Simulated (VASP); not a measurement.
# TiMoSe3 (P4/mmm) in VASP: further runs

One crystal, TiMoSe3, is run at these levels: PBE; tasks: relaxation of cell and atoms.

Everything below comes from runs of VASP 6.6.1. Logs are shortened: lines on timing, memory, paths and dates and some standing lists are left out, and cuts for length are marked.

## 1. Starting point

The structure is tetragonal, space group P4/mmm (No. 123). Conventional cell: a = 5.030 Å, b = 5.030 Å, c = 4.593 Å, α = 90.00°, β = 90.00°, γ = 90.00°. Ti (site symmetry 4/mmm) has 6 Se at 2.30 to 2.52 Å as nearest neighbours. Around Mo (site symmetry 4/mmm) lie 4 Se at 2.52 Å. Around Se (site symmetry mmm) lie 2 Ti at 2.52 Å and 2 Mo at 2.52 Å. Around Se (site symmetry 4/mmm) lie 2 Ti at 2.30 Å.

The cell was built by a generator and needn't be a form met in nature.

## 2. Relaxation of cell and atoms, PBE

INCAR reads:

```
ALGO     = Fast           # electronic algorithm
EDIFF    = 1E-4           # SCF threshold, eV
EDIFFG   = -0.08          # ionic threshold
ENCUT    = 520            # plane-wave cutoff, eV
GGA      = PE             # functional
IBRION   = 2              # ionic algorithm
ISIF     = 3              # what is computed and relaxed
ISMEAR   = 0              # smearing method
LASPH    = True           # aspherical terms in the spheres
LCHARG   = False          # write CHGCAR
LREAL    = False          # projectors in reciprocal space
LWAVE    = False          # write WAVECAR
NELM     = 60             # most SCF steps
NSW      = 24             # ionic steps
PREC     = Normal         # precision mode
SIGMA    = 0.15           # smearing width, eV
```

KPOINTS reads:

```
k-points
0
Gamma
  3 3 3
```

POSCAR reads:

```
TiMoSe3
1.0
    5.0301651900      0.0000000000      0.0000000000
    0.0000000000      5.0301651900      0.0000000000
    0.0000000000      0.0000000000      4.5928447100
Ti Mo Se
1 1 3
Direct
    0.0000000000      0.0000000000      0.5000000000
    0.5000000000      0.5000000000      0.5000000000
    0.0000000000      0.5000000000      0.5000000000
    0.5000000000      0.0000000000      0.5000000000
    0.0000000000      0.0000000000      0.0000000000
```

Potentials or basis: VASP PAW PBE potentials, release 64 (Ti_sv, Mo_sv, Se).

Started as:

```console
> cat potpaw_PBE.64/Ti_sv/POTCAR potpaw_PBE.64/Mo_sv/POTCAR potpaw_PBE.64/Se/POTCAR > POTCAR
> mpirun -np 1 vasp_std > vasp.out
```

OUTCAR:

```text
EDIFF = 1E-4
   EDIFFG = -0.08
   ENCUT = 520
   GGA = PE
   IBRION = 2
   ISIF = 3
   ISMEAR = 0
   LASPH = True
   LREAL = False
   NELM = 60
   NSW = 24
   PREC = Normal

 ion  position               nearest neighbor table
   1  0.000  0.000  0.500-   5 2.30   5 2.30   3 2.52   4 2.52   3 2.52   4 2.52
   2  0.500  0.500  0.500-   3 2.52   4 2.52   4 2.52   3 2.52
   3  0.000  0.500  0.500-   1 2.52   2 2.52   1 2.52   2 2.52
   4  0.500  0.000  0.500-   1 2.52   2 2.52   2 2.52   1 2.52
   5  0.000  0.000  0.000-   1 2.30   1 2.30

  LATTYP: Found a simple tetragonal cell.
 ALAT       =     5.0301651900
 C/A-ratio  =     0.9130604138

  Lattice vectors:

 A1 = (   5.0301651900,   0.0000000000,   0.0000000000)
 A2 = (   0.0000000000,   5.0301651900,   0.0000000000)
 A3 = (   0.0000000000,   0.0000000000,   4.5928447100)

Analysis of symmetry for initial positions (statically):
=====================================================================
 Subroutine PRICEL returns:
 Original cell was already a primitive cell.

 Routine SETGRP: Setting up the symmetry group for a
 simple tetragonal supercell.

 Subroutine GETGRP returns: Found 16 space group operations
 (whereof 16 operations were pure point group operations)
 out of a pool of 16 trial point group operations.

The static configuration has the point symmetry D_4h.

Analysis of symmetry for dynamics (positions and initial velocities):
=====================================================================
 Subroutine PRICEL returns:
 Original cell was already a primitive cell.

 Routine SETGRP: Setting up the symmetry group for a
 simple tetragonal supercell.

 Subroutine GETGRP returns: Found 16 space group operations
 (whereof 16 operations were pure point group operations)
 out of a pool of 16 trial point group operations.

The dynamic configuration has the point symmetry D_4h.

 Subroutine INISYM returns: Found 16 space group operations
 (whereof 16 operations are pure point group operations),
 and found     1 'primitive' translations

----------------------------------------------------------------------------------------

                                     Primitive cell

  volume of cell :     116.2107

  direct lattice vectors                    reciprocal lattice vectors
     5.030165190  0.000000000  0.000000000     0.198800628  0.000000000  0.000000000
     0.000000000  5.030165190  0.000000000     0.000000000  0.198800628  0.000000000
     0.000000000  0.000000000  4.592844710     0.000000000  0.000000000  0.217729983

  length of vectors
     5.030165190  5.030165190  4.592844710     0.198800628  0.198800628  0.217729983

  position of ions in fractional coordinates (direct lattice)
     0.000000000  0.000000000  0.500000000
     0.500000000  0.500000000  0.500000000
     0.000000000  0.500000000  0.500000000
     0.500000000  0.000000000  0.500000000
     0.000000000  0.000000000  0.000000000

  ion indices of the primitive-cell ions
   primitive index   ion index
                 1           1
                 2           2
                 3           3
                 4           4
                 5           5

----------------------------------------------------------------------------------------

 KPOINTS: k-points

Automatic generation of k-mesh.
 Grid dimensions read from file:
 generate k-points for:    3    3    3

 Generating k-lattice:

  Cartesian coordinates                     Fractional coordinates (reciprocal lattice)
     0.066266876  0.000000000  0.000000000     0.333333333  0.000000000  0.000000000
     0.000000000  0.066266876  0.000000000     0.000000000  0.333333333  0.000000000
     0.000000000  0.000000000  0.072576661     0.000000000  0.000000000  0.333333333

  Length of vectors
     0.066266876  0.066266876  0.072576661

  Shift w.r.t. Gamma in fractional coordinates (k-lattice)
     0.000000000  0.000000000  0.000000000

 Subroutine IBZKPT returns following result:
 ===========================================

 Found      6 irreducible k-points:

 Following reciprocal coordinates:
            Coordinates               Weight
  0.000000  0.000000  0.000000      1.000000
  0.333333  0.000000  0.000000      4.000000
  0.333333  0.333333  0.000000      4.000000
  0.000000  0.000000  0.333333      2.000000
  0.333333  0.000000  0.333333      8.000000
  0.333333  0.333333  0.333333      8.000000
   k-points           NKPTS =      6   k-points in BZ     NKDIM =      6   number of bands    NBANDS=     26
   number of dos      NEDOS =    301   number of ions     NIONS =      5
   total plane-waves  NPLWV =  21952
   dimension x,y,z NGX =    28 NGY =   28 NGZ =   28
   dimension x,y,z NGXF=    56 NGYF=   56 NGZF=   56
   ions per type =               1   1   3
   NGX,Y,Z   is equivalent  to a cutoff of   9.25,  9.25, 10.14 a.u.
   NGXF,Y,Z  is equivalent  to a cutoff of  18.51, 18.51, 20.27 a.u.
 SYSTEM =  unknown system
   PREC   = normal    normal or accurate (medium, high low for compatibility)
   ISTART =      0    job   : 0-new  1-cont  2-samecut
   ICHARG =      2    charge: 1-file 2-atom 10-const
   ISPIN  =      1    spin polarized calculation?
   LNONCOLLINEAR =      F non collinear calculations
   LSORBIT =      F    spin-orbit coupling
   LASPH  =      T    aspherical Exc in radial PAW
   ENCUT  =  520.0 eV  38.22 Ry    6.18 a.u.   9.35  9.35  8.54*2*pi/ulx,y,z
   NELM   =     60;   NELMIN=  2; NELMDL= -5     # of ELM steps
   EDIFF  = 0.1E-03   stopping-criterion for ELM
   LREAL  =      F    real-space projection
   EDIFFG = -.8E-01   stopping-criterion for IOM
   NSW    =     24    number of steps for IOM
   IBRION =      2    ionic relax: 0-MD 1-quasi-New 2-CG
   NFREE  =      1    steps in history (QN), initial steepest desc. (CG)
   ISIF   =      3    stress and relaxation
   ISYM   =      2    0-nonsym 1-usesym 2-fastsym
   POTIM  = 0.5000    time-step for ionic-motion
   TEBEG  =    0.0;   TEEND  =   0.0 temperature during run
   PSTRESS=    0.0 pullay stress
   NELECT =      44.0000    total number of electrons
   NUPDOWN=      -1.0000    fix difference up-down
   EMIN   =  10.00;   EMAX   =-10.00  energy-range for DOS
   EFERMI =   0.00;   METHOD = LEGACY
   ISMEAR =     0;   SIGMA  =   0.15  broadening in eV -4-tet -1-fermi 0-gaus
   EFERMI_NEDOS =   21; number of points for ismear=-14 and -15
   IALGO  =     68    algorithm
   IMIX   =      4    mixing-type and parameters
     AMIX     =   0.40;   BMIX     =  1.00
     AMIX_MAG =   1.60;   BMIX_MAG =  1.00
  volume/ion in A,a.u.               =      23.24       156.85
  Fermi-wavevector in a.u.,A,eV,Ry     =   1.184342  2.238081 19.084415  1.402665
  Thomas-Fermi vector in A             =   2.320558
   LORBIT       =      0    0 simple, 1 ext, 2 COOP (PROOUT), +10 PAW based schemes
   GGA     = PE    functional components
   LHFCALC =     F    Hartree Fock is set to
   AEXX    =    0.0000 exact exchange contribution
   IVDW    =     0    specifies the selected vdW correction
   LEPSILON=     F    determine dielectric tensor
   LRPA    =     F    only Hartree local field effects (RPA)
 conjugate gradient relaxation of ions
 non-spin polarized calculation
 RMM-DIIS sequential band-by-band and
 Gauss-broadening in eV      SIGMA  =   0.15
  energy-cutoff  :      520.00
  volume of cell :      116.21
 maximum number of plane-waves:      3157
   NGX = 19   NGY = 19   NGZ = 17

--------------------------------------- Ionic step        1  -------------------------------------------

 number of electron      43.9999984 magnetization

 Free energy of the ion-electron system (eV)
  ---------------------------------------------------
  ext. energy  EPLUGINS =         0.00000000
  ---------------------------------------------------
  free energy    TOTEN  =       -28.79400551 eV

  energy without entropy =      -28.67094832  energy(sigma->0) =      -28.73247691

 E-fermi :   4.9856     XC(G=0):  -9.7206

 val. band max:        4.9571613464   @ k =   0.3333   0.0000   0.0000
 cond. band min:       5.0101209602   @ k =   0.0000   0.0000   0.3333
 fundamental gap:      0.0529596137
 Fermi energy:         4.9855928256

 k-point     1 :       0.0000    0.0000    0.0000
  band No.  band energies     occupation
      1     -56.1384      2.00000
      2     -52.4434      2.00000
      3     -30.3938      2.00000
      4     -30.3938      2.00000
      5     -30.0259      2.00000
      6     -28.8034      2.00000
[... 18 lines left out ...]
     25       4.6746      1.99664
     26       5.2202      0.02698

 k-point     2 :       0.3333    0.0000    0.0000
  band No.  band energies     occupation
      1     -56.1385      2.00000
      2     -52.4435      2.00000
      3     -30.3954      2.00000
      4     -30.3933      2.00000
      5     -30.0257      2.00000
      6     -28.8058      2.00000
[... 234 lines left out ...]
 POSITION                                       TOTAL-FORCE (eV/Angst)
 -----------------------------------------------------------------------------------
      0.00000      0.00000      2.42129        -0.000000     -0.000000      0.000000
      2.56592      2.56592      2.42129         0.000000      0.000000      0.000000
      0.00000      2.56592      2.42129        -0.000000     -0.000000      0.000000
      2.56592      0.00000      2.42129        -0.000000     -0.000000      0.000000
      0.00000      0.00000      0.00000        -0.000000     -0.000000      0.000000
 -----------------------------------------------------------------------------------
    total drift:                                0.000000      0.000000      0.000000

  FREE ENERGIE OF THE ION-ELECTRON SYSTEM (eV)
  ---------------------------------------------------
  free  energy   TOTEN  =       -29.0738113511 eV

  energy  without entropy=      -28.9415711318  energy(sigma->0) =      -29.00769124

--------------------------------------- Ionic step        4  -------------------------------------------

 number of electron      44.0000003 magnetization

 Free energy of the ion-electron system (eV)
  ---------------------------------------------------
  ext. energy  EPLUGINS =         0.00000000
  ---------------------------------------------------
  free energy    TOTEN  =       -29.09515357 eV

  energy without entropy =      -28.96144175  energy(sigma->0) =      -29.02829766

 E-fermi :   4.2089     XC(G=0):  -9.2974

 val. band max:        4.2003275276   @ k =   0.3333   0.0000   0.0000
 cond. band min:       4.2316157596   @ k =   0.3333   0.3333   0.0000
 fundamental gap:      0.0312882320
 Fermi energy:         4.2089261117

 k-point     1 :       0.0000    0.0000    0.0000
  band No.  band energies     occupation
      1     -56.9194      2.00000
      2     -53.4999      2.00000
      3     -31.1587      2.00000
      4     -31.1587      2.00000
      5     -30.8218      2.00000
      6     -29.8207      2.00000
[... 18 lines left out ...]
     25       3.7504      1.99998
     26       4.4390      0.03005

 k-point     2 :       0.3333    0.0000    0.0000
  band No.  band energies     occupation
      1     -56.9195      2.00000
      2     -53.4999      2.00000
      3     -31.1600      2.00000
      4     -31.1581      2.00000
      5     -30.8216      2.00000
      6     -29.8226      2.00000
[... 147 lines left out ...]
 VOLUME and BASIS-vectors are now :
 -----------------------------------------------------------------------------
  energy-cutoff  :      520.00
  volume of cell :      126.40
      direct lattice vectors                 reciprocal lattice vectors
     5.072740902  0.000000000  0.000000000     0.197132087  0.000000000 -0.000000000
     0.000000000  5.072740902  0.000000000     0.000000000  0.197132087 -0.000000000
     0.000000000  0.000000000  4.911947931    -0.000000000 -0.000000000  0.203585220

 POSITION                                       TOTAL-FORCE (eV/Angst)
 -----------------------------------------------------------------------------------
      5.07274      5.07274      2.45597         0.000000      0.000000      0.000000
      2.53637      2.53637      2.45597         0.000000      0.000000      0.000000
      5.07274      2.53637      2.45597        -0.000000     -0.000000      0.000000
      2.53637      5.07274      2.45597        -0.000000     -0.000000      0.000000
      5.07274      5.07274      0.00000        -0.000000     -0.000000      0.000000
 -----------------------------------------------------------------------------------
    total drift:                                0.000000      0.000000      0.000000

  FREE ENERGIE OF THE ION-ELECTRON SYSTEM (eV)
  ---------------------------------------------------
  free  energy   TOTEN  =       -29.0951535716 eV

  energy  without entropy=      -28.9614417536  energy(sigma->0) =      -29.02829766

 reached required accuracy - stopping structural energy minimisation
```

Run time: 37 s. Hardware: 1 thread of Intel Xeon 6975P-C (Granite Rapids), shared host; peak memory 0.17 GiB.

Results:

* Free energy: -29.0952 eV
* Relaxed volume: 25.28 Å³/atom
* Relaxed cell: a = 5.073 Å, b = 5.073 Å, c = 4.912 Å, α = 90.00°, β = 90.00°, γ = 90.00°
* Space group after relaxing (to 0.05 Å): P4/mmm (No. 123)
* Energy gained by relaxing: 60.2 meV/atom
* Ionic steps: 4
* Pressure after relaxing: 0.4 GPa
* Band gap on the k mesh: none (metal or under the smearing width)

Stress tensor (GPa, compression positive):
```
0.48 0.00 0.00
0.00 0.48 0.00
0.00 0.00 0.14
```

Step by step:
| step | energy change (eV) | largest force (eV/Å) | pressure (GPa) | volume (Å³) |
| --- | --- | --- | --- | --- |
| 1 | 0.0000 | 0.0000 | 6.87 | 116.21 |
| 2 | -0.2184 | 0.0000 | -3.34 | 133.70 |
| 3 | -0.2798 | 0.0000 | -0.77 | 127.53 |
| 4 | -0.3011 | 0.0000 | 0.37 | 126.40 |

Final structure:
```yaml
crystal:
  lattice:
    - [5.07274, 0.00000, 0.00000]
    - [0.00000, 5.07274, 0.00000]
    - [0.00000, 0.00000, 4.91195]
  atoms:
    - { symbol: Ti, position: [0.00000, 0.00000, 0.50000] }
    - { symbol: Mo, position: [0.50000, 0.50000, 0.50000] }
    - { symbol: Se, position: [0.00000, 0.50000, 0.50000] }
    - { symbol: Se, position: [0.50000, 0.00000, 0.50000] }
    - { symbol: Se, position: [0.00000, 0.00000, 0.00000] }
```

Caveat: the k mesh is coarse (spacing up to 0.46 Å⁻¹), so the values aren't converged; the relaxation stopped at a loose force limit of 0.08 eV/Å, so its end isn't a converged minimum.

## 3. Relaxation of cell and atoms, PBE

This run uses another cell than the first one, of 20.76 Å³/atom, 0.893 times its volume.

INCAR is that of step 2.

KPOINTS is that of step 2.

POSCAR reads:

```
TiMoSe3
1.0
    3.3117678200      1.9120500400      2.7324152300
   -3.3117678200      1.9120500400      2.7324152300
    0.0000000000     -3.8241000900      2.7324152300
Ti Mo Se
1 1 3
Direct
    0.5000000000      0.5000000000      0.5000000000
    0.0000000000      0.0000000000      0.0000000000
    0.0000000000      0.5000000000      0.5000000000
    0.5000000000      0.0000000000      0.5000000000
    0.5000000000      0.5000000000      0.0000000000
```

Potentials or basis: VASP PAW PBE potentials, release 64 (Ti_sv, Mo_sv, Se).

Started as:

```console
> cat potpaw_PBE.64/Ti_sv/POTCAR potpaw_PBE.64/Mo_sv/POTCAR potpaw_PBE.64/Se/POTCAR > POTCAR
> mpirun -np 1 vasp_std > vasp.out
```

It took 29 s on 1 thread of Intel Xeon 6975P-C (Granite Rapids), shared host; peak memory 0.16 GiB.

It converged, with:

```yaml
Free_energy: -26.5585 eV
Relaxed_volume: 22.45 Å³/atom
Relaxed_cell: a = 4.824 Å, b = 4.824 Å, c = 4.824 Å, α = 89.61°, β = 89.61°, γ = 89.61°
Space_group_after_relaxing_to_0.05_Å: R-3m (No. 166)
Energy_gained_by_relaxing: 33.9 meV/atom
Ionic_steps: 3
Pressure_after_relaxing: -0.1 GPa
Band_gap_on_the_k_mesh: none (metal or under the smearing width)
```

The path:
| step | energy change (eV) | largest force (eV/Å) | pressure (GPa) | volume (Å³) |
| --- | --- | --- | --- | --- |
| 1 | 0.0000 | 0.0000 | 6.79 | 103.81 |
| 2 | -0.1113 | 0.0000 | -3.22 | 117.61 |
| 3 | -0.1696 | 0.0000 | -0.10 | 112.23 |

Final structure:
```yaml
crystal:
  lattice:
    - [3.39932, 1.96260, 2.80382]
    - [-3.39932, 1.96260, 2.80382]
    - [0.00000, -3.92520, 2.80382]
  atoms:
    - { symbol: Ti, position: [0.50000, 0.50000, 0.50000] }
    - { symbol: Mo, position: [0.00000, 0.00000, 0.00000] }
    - { symbol: Se, position: [0.00000, 0.50000, 0.50000] }
    - { symbol: Se, position: [0.50000, 0.00000, 0.50000] }
    - { symbol: Se, position: [0.50000, 0.50000, 0.00000] }
```

Levels at points of the mesh, in eV from the Fermi level:
```tsv
k point	band 20	band 21	band 22	band 23	band 24	band 25
(0.00, 0.00, 0.00)	-0.79	-0.59	-0.59	-0.44	-0.37	-0.37
```

Caveat: the k mesh is coarse (spacing up to 0.45 Å⁻¹), so the values aren't converged; the relaxation stopped at a loose force limit of 0.08 eV/Å, so its end isn't a converged minimum.

## 4. Relaxation of cell and atoms, PBE

This run uses another cell than the first one, of 19.11 Å³/atom, 0.822 times its volume.

INCAR is that of step 3.

KPOINTS is that of step 3.

POSCAR reads:

```
TiMoSe3
1.0
    4.5123081400      0.0000000000      0.0000000000
    0.0000000000      4.5123081400      0.0000000000
    0.0000000000      0.0000000000      4.6938061900
Ti Mo Se
1 1 3
Direct
    0.5000000000      0.5000000000      0.5000000000
    0.0000000000      0.0000000000      0.0000000000
    0.0000000000      0.0000000000      0.5000000000
    0.5000000000      0.0000000000      0.0000000000
    0.0000000000      0.5000000000      0.0000000000
```

Started as:

```console
> cat potpaw_PBE.64/Ti_sv/POTCAR potpaw_PBE.64/Mo_sv/POTCAR potpaw_PBE.64/Se/POTCAR > POTCAR
> mpirun -np 1 vasp_std > vasp.out
```

Wall time 2.7 min (1 thread of Intel Xeon 6975P-C (Granite Rapids), shared host); peak memory 0.17 GiB.

The run converged. Its results:

- Free energy: -26.8627 eV
- Relaxed volume: 23.84 Å³/atom
- Relaxed cell: a = 4.910 Å, b = 4.910 Å, c = 4.943 Å, α = 90.00°, β = 90.00°, γ = 90.00°
- Space group after relaxing (to 0.05 Å): Pm-3m (No. 221)
- Energy gained by relaxing: 346.8 meV/atom
- Ionic steps: 8
- Pressure after relaxing: -0.4 GPa

Stress tensor (GPa, compression positive):
```
-0.37  0.00  0.00
 0.00 -0.37  0.00
 0.00  0.00 -0.51
```

The path:
| step | energy change (eV) | largest force (eV/Å) | pressure (GPa) | volume (Å³) |
| --- | --- | --- | --- | --- |
| 1 | 0.0000 | 0.0000 | 29.03 | 95.57 |
| 2 | 49.7520 | 0.0000 | 3.12 | 151.88 |
| 3 | 0.9057 | 0.0000 | -12.14 | 165.05 |
| 4 | 0.0978 | 0.0000 | -11.26 | 154.28 |
| 5 | -1.5531 | 0.0000 | 7.61 | 110.46 |
| 6 | -1.7252 | 0.0000 | 0.58 | 117.97 |
| 7 | -1.7282 | 0.0000 | -0.43 | 119.23 |
| 8 | -1.7342 | 0.0000 | -0.41 | 119.19 |

Final structure:
```xyz
5
Lattice="4.9104 0.0000 0.0000 0.0000 4.9104 0.0000 0.0000 0.0000 4.9434" Properties=species:S:1:pos:R:3 pbc="T T T"
Ti    2.4552    2.4552    2.4717
Mo    0.0000    0.0000    0.0000
Se    0.0000    0.0000    2.4717
Se    2.4552    0.0000    0.0000
Se    0.0000    2.4552    0.0000
```

Levels at points of the mesh, in eV from the Fermi level:
```csv
k point,band 18,band 19,band 20,band 21,band 22,band 23,band 24,band 25,band 26
"(0.00, 0.00, 0.00)",-1.71,-1.70,-1.70,-0.85,-0.85,-0.85,-0.35,-0.35,-0.01
```

Caveat: the k mesh is coarse (spacing up to 0.46 Å⁻¹), so the values aren't converged; the volume moved by over 15 % at a fixed basis, so the end points are rough; the bands computed are all filled at some k points, so no gap is given; the relaxation stopped at a loose force limit of 0.08 eV/Å, so its end isn't a converged minimum.
